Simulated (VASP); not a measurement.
Level of theory: PBE GGA with spin-orbit coupling, VASP's PBE PAW potentials (set 64) (plane waves; VASP).

VASP input:

**KPOINTS**
```
Automatic mesh
0
Gamma
2 4 3
0 0 0
```

**INCAR**
```
SYSTEM=SnS
PREC=Accurate; ENCUT=300; LREAL=.False.
LASPH=.True.
EDIFF=1E-6; NELM=100; ALGO=Normal
LMAXMIX=4
ISMEAR=-1; SIGMA=0.05
GGA=PE; GGA_COMPAT=.False.
MAGMOM=24*0.0; LSORBIT=.True.; LNONCOLLINEAR=.True.
ISIF=2
LWAVE=.False.; LCHARG=.False.; LORBIT=11
```

POSCAR:
```
SnS
1.0
 11.3726540000   0.0000000000   0.0000000000
  0.0000000000   3.9501330000   0.0000000000
  0.0000000000   0.0000000000   4.5251040000
Sn S
4 4
Cart
  7.0695829060   0.9875332500   1.6722069322
  4.3030710940   2.9625997500   2.8528970678
  9.9893980940   2.9625997500   3.9347589322
  1.3832559060   0.9875332500   0.5903450678
  3.9519972650   0.9875332500   0.0479661024
  7.4206567350   2.9625997500   4.4771378976
  1.7343297350   2.9625997500   2.3105181024
  9.6383242650   0.9875332500   2.2145858976
```

POTCAR, in this order: Sn_d S (PBE.64 set). Program: vasp_ncl.

Output

File OSZICAR:
```
       N       E                     dE             d eps       ncg     rms          rms(c)
DAV:   1     0.844806375377E+03    0.84481E+03   -0.26177E+04  2344   0.159E+03
DAV:   2     0.123451295038E+03   -0.72136E+03   -0.70131E+03  2368   0.487E+02
DAV:   3    -0.235938929572E+02   -0.14705E+03   -0.13947E+03  2704   0.197E+02
DAV:   4    -0.363910290117E+02   -0.12797E+02   -0.12525E+02  2736   0.582E+01
DAV:   5    -0.369177835311E+02   -0.52675E+00   -0.52299E+00  2776   0.112E+01    0.120E+01
DAV:   6    -0.355835462821E+02    0.13342E+01   -0.30131E+00  2960   0.799E+00    0.795E+00
DAV:   7    -0.356046460336E+02   -0.21100E-01   -0.11904E+00  3128   0.363E+00    0.295E+00
DAV:   8    -0.355910237529E+02    0.13622E-01   -0.11402E-01  2936   0.207E+00    0.105E+00
DAV:   9    -0.355929535252E+02   -0.19298E-02   -0.15383E-02  2624   0.563E-01    0.311E-01
DAV:  10    -0.355928121756E+02    0.14135E-03   -0.34286E-03  2992   0.311E-01    0.147E-01
DAV:  11    -0.355930680144E+02   -0.25584E-03   -0.97781E-04  2640   0.157E-01    0.365E-02
DAV:  12    -0.355930730036E+02   -0.49892E-05   -0.62226E-05  2952   0.425E-02    0.283E-02
DAV:  13    -0.355930741670E+02   -0.11634E-05   -0.14102E-05  2472   0.141E-02    0.154E-02
DAV:  14    -0.355930766032E+02   -0.24361E-05   -0.62457E-06  2280   0.152E-02    0.929E-03
DAV:  15    -0.355930767638E+02   -0.16058E-06   -0.12422E-06  1800   0.597E-03
   1 F= -.35593077E+02 E0= -.35593076E+02  d E =-.566271E-06  mag=     0.0000    -0.0000     0.0000
```

### OUTCAR
```
------------------------ aborting loop because EDIFF is reached ----------------------------------------
  FORCE on cell =-STRESS in cart. coord.  units (eV):
  Direction    XX          YY          ZZ          XY          YZ          ZX
  --------------------------------------------------------------------------------------
  Total        1.7227508      1.7968117      0.5856415      0.0000000     -0.0000000      0.0000000
  in kB       13.5778477     14.1615583      4.6157292      0.0000000     -0.0000000      0.0000000
  external PRESSURE =      10.7850451 kB  Pullay stress =       0.0000000 kB
  volume of cell :      203.28
      direct lattice vectors                 reciprocal lattice vectors
    11.372654000  0.000000000  0.000000000     0.087930223  0.000000000  0.000000000
     0.000000000  3.950133000  0.000000000     0.000000000  0.253156033  0.000000000
     0.000000000  0.000000000  4.525104000     0.000000000  0.000000000  0.220989396
  FREE ENERGIE OF THE ION-ELECTRON SYSTEM (eV)
  ---------------------------------------------------
  free  energy   TOTEN  =       -35.5930767638 eV

  energy  without entropy=      -35.5930761975  energy(sigma->0) =      -35.59307648

 total charge

# of ion       s       p       d       tot
------------------------------------------
    1        1.339   0.760   9.999  12.097
    2        1.339   0.760   9.999  12.097
    3        1.339   0.760   9.999  12.097
    4        1.339   0.760   9.999  12.097
    5        1.353   2.351   0.000   3.704
    6        1.353   2.351   0.000   3.704
    7        1.353   2.351   0.000   3.704
    8        1.353   2.351   0.000   3.704
--------------------------------------------------
tot         10.769  12.443  39.995  63.206

 magnetization (x)

# of ion       s       p       d       tot
------------------------------------------
    1        0.000   0.000   0.000   0.000
    2        0.000   0.000   0.000   0.000
    3        0.000   0.000   0.000   0.000
    4        0.000   0.000   0.000   0.000
    5        0.000   0.000   0.000   0.000
    6        0.000   0.000   0.000   0.000
    7        0.000   0.000   0.000   0.000
    8        0.000   0.000   0.000   0.000
--------------------------------------------------
tot          0.000   0.000   0.000   0.000

 magnetization (y)

# of ion       s       p       d       tot
------------------------------------------
    1       -0.000  -0.000  -0.000  -0.000
    2       -0.000  -0.000  -0.000  -0.000
    3        0.000   0.000   0.000   0.000
    4        0.000   0.000   0.000   0.000
    5        0.000  -0.000   0.000   0.000
    6        0.000  -0.000   0.000   0.000
    7       -0.000   0.000   0.000  -0.000
    8       -0.000   0.000   0.000  -0.000
--------------------------------------------------
tot          0.000   0.000   0.000   0.000

 magnetization (z)

# of ion       s       p       d       tot
------------------------------------------
    1        0.000   0.000   0.000   0.000
    2        0.000   0.000   0.000   0.000
    3        0.000   0.000   0.000   0.000
    4        0.000   0.000   0.000   0.000
    5        0.000   0.000   0.000   0.000
    6        0.000   0.000   0.000   0.000
    7        0.000   0.000   0.000   0.000
    8        0.000   0.000   0.000   0.000
--------------------------------------------------
tot          0.000   0.000   0.000   0.000

 Ion:    1  E_soc:     -0.0836569

 Ion:    2  E_soc:     -0.0836569

 Ion:    3  E_soc:     -0.0836569

 Ion:    4  E_soc:     -0.0836569

 Ion:    5  E_soc:     -0.0023805

 Ion:    6  E_soc:     -0.0023805

 Ion:    7  E_soc:     -0.0023805

 Ion:    8  E_soc:     -0.0023805
```
(Selected blocks of OUTCAR.)

At this cut-off the stress carries a Pulay error, which pulls relaxed volumes low.

The structure comes from a computed database's SnS entry; how it stands against other phases isn't given here. The cell was not relaxed at this level. The k-mesh is coarse (spacing up to 0.46 per Å, 2π included), so the numbers may not be converged in it. The run is one of a series of settings (GGA_COMPAT = .FALSE., LNONCOLLINEAR = .TRUE., LSORBIT = .TRUE., MAGMOM = 0.0 0.0 0.0 0.0 0.0 0.0 0.0 0.0 0.0 0.0 0.0 0.0 0.0 0.0 0.0 0.0 0.0 0.0 0.0 0.0 0.0 0.0 0.0 0.0, program vasp_ncl against the base run), some of them coarse on purpose.
